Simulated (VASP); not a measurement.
# MgB9N9 in VASP: a series of runs, part 2 of 3

VASP 6.6.1. The steps go on from the part before.

### 3 Relaxation of the atoms, PBE

INCAR

```
SYSTEM = MgB9N9
PREC     = Accurate       ! precision mode
ENCUT    = 520            ! plane-wave cutoff, eV
EDIFF    = 1E-6           ! SCF threshold, eV
ISMEAR   = -1             ! smearing method
SIGMA    = 0.05           ! smearing width, eV
LREAL    = Auto         
LASPH    = .TRUE.         ! aspherical terms in the spheres
NELM     = 100            ! most SCF steps
ALGO     = Fast           ! electronic algorithm
ISIF     = 2              ! what is computed and relaxed
LWAVE    = .FALSE.        ! write WAVECAR
LCHARG   = .FALSE.        ! write CHGCAR
GGA      = PE             ! functional
IBRION   = 2              ! ionic algorithm
NSW      = 80             ! ionic steps
EDIFFG   = -0.03          ! ionic threshold
```

KPOINTS

```
regular mesh
0
G
  2 2 1
  0 0 0
```

POSCAR

```
MgB9N9
1.0
    7.5300000000      0.0000000000      0.0000000000
   -3.7650000000      6.5211710000      0.0000000000
    0.0000000000      0.0000000000     13.0000000000
B N Mg
9 9 1
Direct
    0.0000000000      0.0000000000      0.0769231000
    0.0000000000      0.3333333000      0.0769231000
    0.0000000000      0.6666667000      0.0769231000
    0.3333333000      0.0000000000      0.0769231000
    0.3333333000      0.3333333000      0.0769231000
    0.3333333000      0.6666667000      0.0769231000
    0.6666667000      0.0000000000      0.0769231000
    0.6666667000      0.3333333000      0.0769231000
    0.6666667000      0.6666667000      0.0769231000
    0.2222222000      0.1111111000      0.0769231000
    0.2222222000      0.4444444000      0.0769231000
    0.2222222000      0.7777778000      0.0769231000
    0.5555556000      0.1111111000      0.0769231000
    0.5555556000      0.4444444000      0.0769231000
    0.5555556000      0.7777778000      0.0769231000
    0.8888889000      0.1111111000      0.0769231000
    0.8888889000      0.4444444000      0.0769231000
    0.8888889000      0.7777778000      0.0769231000
    0.8478924000      0.0088010000      0.2353846000
```

Potentials or basis: VASP PAW PBE potentials, release 64 (B, N, Mg).

The run is started by

```
> cat potpaw_PBE.64/B/POTCAR potpaw_PBE.64/N/POTCAR potpaw_PBE.64/Mg/POTCAR > POTCAR
> mpirun -np 1 vasp_std > vasp.out
```

OUTCAR:

```text
SYSTEM = MgB9N9
   PREC = Accurate
   ENCUT = 520
   EDIFF = 1E-6
   ISMEAR = -1
   LREAL = Auto
   LASPH = .TRUE.
   NELM = 100
   ISIF = 2
   GGA = PE
   IBRION = 2
   NSW = 80
   EDIFFG = -0.03

 ion  position               nearest neighbor table
   1  0.000  0.000  0.077-  18 1.45  10 1.45  16 1.45  19 2.37
   2  0.000  0.333  0.077-  16 1.45  11 1.45  17 1.45
   3  0.000  0.667  0.077-  12 1.45  18 1.45  17 1.45
   4  0.333  0.000  0.077-  12 1.45  10 1.45  13 1.45
   5  0.333  0.333  0.077-  10 1.45  11 1.45  14 1.45
   6  0.333  0.667  0.077-  12 1.45  11 1.45  15 1.45
   7  0.667  0.000  0.077-  15 1.45  16 1.45  13 1.45  19 2.45
   8  0.667  0.333  0.077-  13 1.45  17 1.45  14 1.45
   9  0.667  0.667  0.077-  18 1.45  15 1.45  14 1.45
  10  0.222  0.111  0.077-   5 1.45   1 1.45   4 1.45
  11  0.222  0.444  0.077-   2 1.45   5 1.45   6 1.45
  12  0.222  0.778  0.077-   4 1.45   3 1.45   6 1.45
  13  0.556  0.111  0.077-   8 1.45   7 1.45   4 1.45
  14  0.556  0.444  0.077-   8 1.45   9 1.45   5 1.45
  15  0.556  0.778  0.077-   7 1.45   9 1.45   6 1.45
  16  0.889  0.111  0.077-   2 1.45   7 1.45   1 1.45  19 2.17
  17  0.889  0.444  0.077-   8 1.45   2 1.45   3 1.45
  18  0.889  0.778  0.077-   1 1.45   9 1.45   3 1.45
  19  0.848  0.009  0.235-  16 2.17   1 2.37   7 2.45

  LATTYP: Found a hexagonal cell.
 ALAT       =     7.5300000000
 C/A-ratio  =     1.7264276228
[... 199 lines left out ...]

  FORCE on cell =-STRESS in cart. coord.  units (eV):
  Direction    XX          YY          ZZ          XY          YZ          ZX
  --------------------------------------------------------------------------------------
  -------------------------------------------------------------------------------------
  Total        2.4251914      1.6855158      6.2168836     -0.0342874     -0.3692239     -0.1322153
  in kB        6.0868513      4.2303812     15.6034058     -0.0860560     -0.9266944     -0.3318396
  external PRESSURE =       8.6402127 kB  Pullay stress =       0.0000000 kB
[... 140 lines left out ...]
  FREE ENERGIE OF THE ION-ELECTRON SYSTEM (eV)
  ---------------------------------------------------
  free  energy   TOTEN  =      -157.3838125864 eV

  energy  without entropy=     -157.3838067236  energy(sigma->0) =     -157.38380965

[... ionic steps 4 to 53 ...]

--------------------------------------- Ionic step       54  -------------------------------------------

 number of electron      74.0000003 magnetization

------------------------ aborting loop because EDIFF is reached ----------------------------------------
[... 101 lines left out ...]
--------------------------------------- Ionic step       56  -------------------------------------------

 number of electron      74.0000003 magnetization

 Free energy of the ion-electron system (eV)
  ---------------------------------------------------
  ext. energy  EPLUGINS =         0.00000000
  ---------------------------------------------------
  free energy    TOTEN  =      -158.43765869 eV

  energy without entropy =     -158.43765869  energy(sigma->0) =     -158.43765869

 E-fermi :  -1.0330     XC(G=0):  -4.0712

 val. band max:       -2.2963002689   @ k =   0.5000   0.0000   0.0000
 cond. band min:       0.6031029909   @ k =   0.5000   0.0000   0.0000
 fundamental gap:      2.8994032598
 Fermi energy:        -1.0329998002

 k-point     1 :       0.0000    0.0000    0.0000
  band No.  band energies     occupation
      1     -21.1574      2.00000
      2     -19.2322      2.00000
      3     -19.2279      2.00000
      4     -19.2258      2.00000
      5     -19.2253      2.00000
      6     -19.2222      2.00000
[... 235 lines left out ...]
  FREE ENERGIE OF THE ION-ELECTRON SYSTEM (eV)
  ---------------------------------------------------
  free  energy   TOTEN  =      -158.4376586920 eV

  energy  without entropy=     -158.4376586919  energy(sigma->0) =     -158.43765869

 reached required accuracy - stopping structural energy minimisation
```

OSZICAR:

```text
N       E                     dE             d eps       ncg     rms          rms(c)
DAV:   1     0.674562515748E+03    0.67456E+03   -0.29232E+04   400   0.122E+03
DAV:   2    -0.463682419849E+02   -0.72093E+03   -0.69988E+03   544   0.290E+02
DAV:   3    -0.169282421125E+03   -0.12291E+03   -0.12206E+03   425   0.133E+02
[... 511 lines left out ...]
DAV:   1    -0.158437640796E+03   -0.19596E-03   -0.15509E-02   376   0.618E-01    0.231E-02
RMM:   2    -0.158437657263E+03   -0.16466E-04   -0.23533E-04   378   0.791E-02    0.139E-02
RMM:   3    -0.158437657919E+03   -0.65656E-06   -0.43431E-05   384   0.330E-02    0.696E-03
RMM:   4    -0.158437658569E+03   -0.65037E-06   -0.12384E-05   397   0.158E-02    0.239E-03
RMM:   5    -0.158437658692E+03   -0.12248E-06   -0.16256E-06   248   0.631E-03
  56 F= -.15843766E+03 E0= -.15843766E+03  d E =-.213438E-03
```

It took 54 min on 1 thread of Intel Xeon 6975P-C (Granite Rapids), shared host; peak memory 0.75 GiB.

What came out:

| Item | Value |
| --- | --- |
| Free energy | -158.4377 eV |
| Energy gained by relaxing | 70.2 meV/atom |
| Ionic steps | 56 |
| Largest force after relaxing | 0.024 eV/Å |
| Band gap on the k mesh | 2.90 eV, direct |

Forces in eV/Å, atoms in the order of the input:
```
B    0.012  0.010 -0.011
B    0.000 -0.002  0.003
B   -0.018 -0.002 -0.006
B    0.002  0.014  0.009
B   -0.012 -0.012 -0.003
B    0.016 -0.005 -0.016
B   -0.013  0.012 -0.006
B    0.012 -0.016 -0.011
B    0.002  0.010 -0.001
N   -0.008  0.008  0.003
N    0.011  0.014  0.003
N    0.001 -0.009 -0.001
N    0.006  0.014  0.002
N    0.002 -0.023 -0.006
N   -0.019 -0.007 -0.001
N    0.002 -0.011  0.015
N   -0.012  0.010  0.004
N    0.018 -0.005  0.002
Mg   0.000 -0.002  0.021
```

Step by step:
```
step  energy change (eV)  largest force (eV/Å)  pressure (GPa)
   1              0.0000                3.1525            0.86
   3             -0.2795                2.0936            0.72
   5             -0.7233                2.1460            0.44
   7             -1.0815                0.9126            0.16
   9             -1.1605                0.4928            0.10
  11             -1.1852                0.5080            0.09
  13             -1.2104                0.6149            0.09
  15             -1.2306                0.4576            0.12
  17             -1.2717                0.4868            0.16
  19             -1.2872                0.2328            0.16
  21             -1.2983                0.2882            0.18
  23             -1.3066                0.2917            0.18
  25             -1.3128                0.1924            0.18
  27             -1.3161                0.1559            0.18
  29             -1.3182                0.1417            0.18
  31             -1.3200                0.1066            0.18
  33             -1.3209                0.0828            0.18
  35             -1.3219                0.0894            0.18
  37             -1.3226                0.0908            0.18
  39             -1.3243                0.0904            0.18
  41             -1.3255                0.1326            0.17
  43             -1.3265                0.2445            0.17
  45             -1.3281                0.1238            0.17
  47             -1.3310                0.0608            0.17
  49             -1.3320                0.0741            0.16
  51             -1.3325                0.0737            0.16
  53             -1.3329                0.0506            0.16
  55             -1.3331                0.0400            0.16
  56             -1.3334                0.0243            0.16
```

Final structure:
```xyz
19
Lattice="7.5300 0.0000 0.0000 -3.7650 6.5212 0.0000 0.0000 0.0000 13.0000" Properties=species:S:1:pos:R:3 pbc="T T T"
B     0.0015    0.0037    0.9043
B    -1.2538    2.1783    0.9038
B    -2.5082    4.3513    0.9112
B     2.5113    0.0035    0.9096
B     1.2566    2.1779    0.9109
B     0.0008    4.3514    0.9133
B     5.0210    0.0037    0.9055
B     3.7659    2.1780    0.9118
B     2.5112    4.3512    0.9118
N     1.2565    0.7283    0.9071
N     0.0011    2.9020    0.9098
N    -1.2537    5.0760    0.9120
N     3.7661    0.7283    0.9088
N     2.5112    2.9028    0.9146
N     1.2565    5.0760    0.9111
N     6.2762    0.7289    0.8957
N     5.0214    2.9021    0.9092
N     3.7660    5.0759    0.9086
Mg    2.5637    6.5074    4.7009
```

Caveat: the k mesh is coarse (spacing up to 0.48 Å⁻¹), so the values aren't converged. As with any semilocal functional, this PBE gap is likely too small.

(Continued in part 3 of 3.)
